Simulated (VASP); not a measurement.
Output of a VASP run:

**OUTCAR**
```
 ion  position               nearest neighbor table
   1  0.000  0.000  0.334-   7 2.45   7 2.45   8 2.64   8 2.64   2 3.47   2 3.47   2 3.47   2 3.47
                             3 3.55
   2  0.500  0.500  0.386-   8 2.51   8 2.51   7 2.62   7 2.62  10 2.74  10 2.74   1 3.47   1 3.47
                             1 3.47   1 3.47
   3  0.000  0.000  0.470-   9 2.55   9 2.55  10 2.62  10 2.62   7 2.68   7 2.68   1 3.55   4 3.57
                             4 3.57   4 3.57   4 3.57
   4  0.500  0.500  0.530-  10 2.55  10 2.55   9 2.62   9 2.62  12 2.68  12 2.68   6 3.55   3 3.57
                             3 3.57   3 3.57   3 3.57
   5  0.000  0.000  0.614-  11 2.51  11 2.51  12 2.62  12 2.62   9 2.74   9 2.74   6 3.47   6 3.47
                             6 3.47   6 3.47
   6  0.500  0.500  0.666-  12 2.45  12 2.45  11 2.64  11 2.64   5 3.47   5 3.47   5 3.47   5 3.47
                             4 3.55
   7  0.500  0.000  0.395-   1 2.45   1 2.45   2 2.62   2 2.62   3 2.68   3 2.68
   8  0.000  0.500  0.320-   2 2.51   2 2.51   1 2.64   1 2.64
   9  0.500  0.000  0.537-   3 2.55   3 2.55   4 2.62   4 2.62   5 2.74   5 2.74
  10  0.000  0.500  0.463-   4 2.55   4 2.55   3 2.62   3 2.62   2 2.74   2 2.74
  11  0.500  0.000  0.680-   5 2.51   5 2.51   6 2.64   6 2.64
  12  0.000  0.500  0.605-   6 2.45   6 2.45   5 2.62   5 2.62   4 2.68   4 2.68
  LATTYP: Found a simple orthorhombic cell.
 ALAT       =     3.6929481051
 B/A-ratio  =     1.4142136632
 C/A-ratio  =     7.0794627620
 Subroutine PRICEL returns:
 Original cell was already a primitive cell.
 Subroutine GETGRP returns: Found  8 space group operations
The static configuration has the point symmetry C_2v.
 The point group associated with its full space group is D_2h.
The dynamic configuration has the point symmetry C_2v.
 Subroutine INISYM returns: Found  8 space group operations
 Subroutine IBZKPT returns following result:
 Found     12 irreducible k-points:

 Following reciprocal coordinates:
            Coordinates               Weight
  0.000000  0.000000  0.000000      1.000000
  0.166667  0.000000  0.000000      2.000000
  0.333333  0.000000  0.000000      2.000000
  0.500000  0.000000  0.000000      1.000000
  0.000000  0.250000  0.000000      2.000000
  0.166667  0.250000  0.000000      4.000000
  0.333333  0.250000  0.000000      4.000000
  0.500000  0.250000  0.000000      2.000000
  0.000000  0.500000  0.000000      1.000000
  0.166667  0.500000  0.000000      2.000000
  0.333333  0.500000  0.000000      2.000000
  0.500000  0.500000  0.000000      1.000000
   k-points           NKPTS =     12   k-points in BZ     NKDIM =     12   number of bands    NBANDS=     31
   number of dos      NEDOS =    301   number of ions     NIONS =     12
   total plane-waves  NPLWV =  64512
   dimension x,y,z NGX =    18 NGY =   28 NGZ =  128
   dimension x,y,z NGXF=    36 NGYF=   56 NGZF=  256
   ions per type =               6   6
   PREC   = normal    normal or accurate (medium, high low for compatibility)
   ISTART =      1    job   : 0-new  1-cont  2-samecut
   ICHARG =      0    charge: 1-file 2-atom 10-const
   ISPIN  =      1    spin polarized calculation?
   LNONCOLLINEAR =      F non collinear calculations
   LSORBIT =      F    spin-orbit coupling
   INIWAV =      1    electr: 0-lowe 1-rand  2-diag
   ENCUT  =  400.0 eV  29.40 Ry    5.42 a.u.   6.02  8.52 42.63*2*pi/ulx,y,z
   NELM   =    100;   NELMIN=  4; NELMDL=  0     # of ELM steps
   EDIFF  = 0.1E-05   stopping-criterion for ELM
   LREAL  =      F    real-space projection
   NLSPLINE    = F    spline interpolate recip. space projectors
   LMAXMIX     =    2 max onsite mixed and CHGCAR
   VOSKOWN=      0    Vosko Wilk Nusair interpolation
   EDIFFG = 0.1E-04   stopping-criterion for IOM
   NSW    =      0    number of steps for IOM
   NBLOCK =      1;   KBLOCK =      1    inner block; outer block
   IBRION =     -1    ionic relax: 0-MD 1-quasi-New 2-CG
   NFREE  =      0    steps in history (QN), initial steepest desc. (CG)
   ISIF   =      2    stress and relaxation
   ISYM   =      2    0-nonsym 1-usesym 2-fastsym
   TEIN   =    0.0    initial temperature
   TEBEG  =    0.0;   TEEND  =   0.0 temperature during run
   SMASS  =  -3.00    Nose mass-parameter (am)
   PSTRESS=    0.0 pullay stress
   NELECT =      48.0000    total number of electrons
   EFERMI =   0.00;   METHOD = LEGACY
...
```

**OSZICAR**
```
       N       E                     dE             d eps       ncg     rms          rms(c)
DAV:   1    -0.488769613569E+02   -0.48877E+02   -0.94096E-05   870   0.381E-02    0.160E-02
DAV:   2    -0.488769558496E+02    0.55073E-05   -0.16228E-05   842   0.190E-02    0.881E-03
DAV:   3    -0.488769542333E+02    0.16163E-05   -0.46778E-06   756   0.812E-03    0.661E-03
DAV:   4    -0.488769535423E+02    0.69097E-06   -0.10308E-06   583   0.497E-03
   1 F= -.48876954E+02 E0= -.48876954E+02  d E =-.638360E-14
```

OUTCAR:
```
------------------------ aborting loop because EDIFF is reached ----------------------------------------
  FORCE on cell =-STRESS in cart. coord.  units (eV):
  Direction    XX          YY          ZZ          XY          YZ          ZX
  --------------------------------------------------------------------------------------
  Total        4.6135062     -8.0983314      0.0475097      0.0000000      0.0000000      0.0000000
  in kB       14.6590811    -25.7318602      0.1509585      0.0000000      0.0000000      0.0000000
  external PRESSURE =      -3.6406069 kB  Pullay stress =       0.0000000 kB
  volume of cell :      504.24
      direct lattice vectors                 reciprocal lattice vectors
     3.692948105  0.000000000  0.000000000     0.270786367  0.000000000  0.000000000
     0.000000000  5.222617668  0.000000000     0.000000000  0.191474863  0.000000000
     0.000000000  0.000000000 26.144088592     0.000000000  0.000000000  0.038249564
 POSITION                                       TOTAL-FORCE (eV/Angst)
 -----------------------------------------------------------------------------------
      0.00000      0.00000      8.73152         0.000000      0.000000     -0.010255
      1.84647      2.61131     10.08018         0.000000      0.000000      0.006594
      0.00000      0.00000     12.27982         0.000000      0.000000      0.014017
      1.84647      2.61131     13.86427         0.000000      0.000000     -0.014017
      0.00000      0.00000     16.06391         0.000000      0.000000     -0.006594
      1.84647      2.61131     17.41256         0.000000      0.000000      0.010255
      1.84647      0.00000     10.33677         0.000000      0.000000     -0.016014
      0.00000      2.61131      8.37426         0.000000      0.000000      0.002917
      1.84647      0.00000     14.03404         0.000000      0.000000      0.003404
      0.00000      2.61131     12.11005         0.000000      0.000000     -0.003404
      1.84647      0.00000     17.76983         0.000000      0.000000     -0.002917
      0.00000      2.61131     15.80732         0.000000      0.000000      0.016014
 -----------------------------------------------------------------------------------
    total drift:                                0.000000     -0.000000      0.000000
  FREE ENERGIE OF THE ION-ELECTRON SYSTEM (eV)
  ---------------------------------------------------
  free  energy   TOTEN  =       -48.8769535423 eV

  energy  without entropy=      -48.8769535423  energy(sigma->0) =      -48.87695354

 total charge

# of ion       s       p       d       tot
------------------------------------------
    1        0.151   0.120   0.033   0.304
    2        0.143   0.130   0.039   0.312
    3        0.138   0.126   0.039   0.302
    4        0.138   0.126   0.039   0.302
    5        0.143   0.130   0.039   0.312
    6        0.151   0.120   0.033   0.304
    7        1.317   2.506   0.000   3.824
    8        1.319   2.428   0.000   3.747
    9        1.315   2.487   0.000   3.802
   10        1.315   2.487   0.000   3.802
   11        1.319   2.428   0.000   3.747
   12        1.317   2.506   0.000   3.824
--------------------------------------------------
tot          8.767  15.593   0.222  24.582
```
(Selected blocks of OUTCAR.)

### POSCAR
```
MgS(110) slab
1
    3.6929481051     0.0000000000     0.0000000000
    0.0000000000     5.2226176678     0.0000000000
    0.0000000000     0.0000000000    26.1440885922
Mg S
6 6
Direct
  0.0000000000   0.0000000000   0.3339769825
  0.5000000000   0.5000000000   0.3855624696
  0.0000000000   0.0000000000   0.4696976749
  0.5000000000   0.5000000000   0.5303023251
  0.0000000000   0.0000000000   0.6144375304
  0.5000000000   0.5000000000   0.6660230175
  0.5000000000   0.0000000000   0.3953768328
  0.0000000000   0.5000000000   0.3203117871
  0.5000000000   0.0000000000   0.5367957671
  0.0000000000   0.5000000000   0.4632042329
  0.5000000000   0.0000000000   0.6796882129
  0.0000000000   0.5000000000   0.6046231672
```

**Question.** Reconstruct the remaining input files.

**Answer.** Several could match; the one computed here: the input of the run itself, PBE GGA, plane waves, VASP's PBE PAW potentials (set 64).

INCAR:
```
PREC = Normal
LDIPOL = .TRUE.
LREAL = .FALSE.
LWAVE = .FALSE.
ISMEAR = 0   ! Gaussian
LCHARG = .FALSE.
ALGO = Normal   ! blocked Davidson
LVHAR = .TRUE.
ENCUT = 400   ! plane-wave cut-off (eV)
LORBIT = 11   ! lm-projected
NELM = 100   ! most electronic steps
DIPOL = 0.5 0.5 0.5
IDIPOL = 3
NELMIN = 4
GGA = PE   ! PBE
SYSTEM = MgS(110) slab
LASPH = .TRUE.   ! aspherical one-centre terms
EDIFF = 1E-6   ! SCF stop (eV)
SIGMA = 0.05
```

### KPOINTS
```
Automatic mesh
0
Gamma
6 4 1
0 0 0
```

POTCAR, in this order: Mg S (PBE.64 set). Program: vasp_std. Read from the step before: WAVECAR.

The cell is a thin slab with vacuum, built from MgS (rock salt): (110) face.
